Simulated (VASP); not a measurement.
CsPbI$_{3}$ (cubic perovskite): the band gap from VASP (plane waves, PAW) at several levels of theory. Gaps are without spin-orbit coupling. Each level names its cell: its own relaxed one, PBE's, or the starting one. The SCAN and r2SCAN cells aren't fully relaxed: a stress of about 0.4 GPa is left, which matters in so soft a crystal, so small gap differences from these two levels aren't meaningful. A gap is the smallest over the k-mesh and a band path; hybrids may have named points in place of the path, and GW has the mesh alone.

```
level              band gap (eV)
-----------------  -------------
LDA (own cell)              0.98
PBE (own cell)              1.42
PBEsol (own cell)           1.12
SCAN (own cell)             1.46
r2SCAN (own cell)           1.66
```

The cell of the LDA (own cell) run:

```
CELL_PARAMETERS angstrom
      6.15294     0.00000     0.00000
      0.00000     6.15294     0.00000
      0.00000     0.00000     6.15294
ATOMIC_POSITIONS crystal
  Cs 0.00000 0.00000 0.00000
  Pb 0.50000 0.50000 0.50000
  I  0.50000 0.00000 0.50000
  I  0.00000 0.50000 0.50000
  I  0.50000 0.50000 0.00000
```

Only levels that ran to the end are used. Left out are those held back, those with too coarse a band path, GW runs whose mesh misses a band edge, hybrids' fits of cells that aren't cubic and levels without matching references; a question may draw on a part of the rest.

The compound is CsPbI3 in the cubic perovskite structure, the ideal cubic form; the compound distorts at low or room temperature.
